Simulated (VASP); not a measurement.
Input:

```
CELL_PARAMETERS angstrom
      1.78939    -3.12073     0.00000
      1.78939     3.12073     0.00000
      0.00000     0.00000     5.59304
ATOMIC_POSITIONS crystal
  Dy 0.33333 0.66667 0.25000
  Dy 0.69408 0.36074 0.75000
```

Level of theory: PBE GGA, VASP's PBE PAW potentials (set 64) (plane waves; VASP 6.6.1). Numerical set-up: 400 eV cut-off, 11×11×6 Γ-centred mesh, first-order Methfessel-Paxton smearing of 0.10 eV, potentials Dy_3.

The 4f electrons are frozen in the core of the lanthanide potential, so 4f levels, which can set the real gap, and their magnetism are missing.

Problem. Which forces act on the atoms, in eV/Å?

Solution. 
| atom | Fx | Fy | Fz |
|---|---|---|---|
| Dy1 | 0.128 | -0.022 | 0.000 |
| Dy2 | -0.128 | 0.022 | 0.000 |

Problem. Give the stress tensor in GPa (positive for a compressed cell).

Solution. 
```
 1.16  -0.35   0.00
-0.35   0.73   0.00
 0.00   0.00   0.77
```
The pressure is its mean diagonal, 0.89 GPa.

The compound is Dy in the hcp structure. The cell was not relaxed at this level, atoms are displaced from their ideal sites.
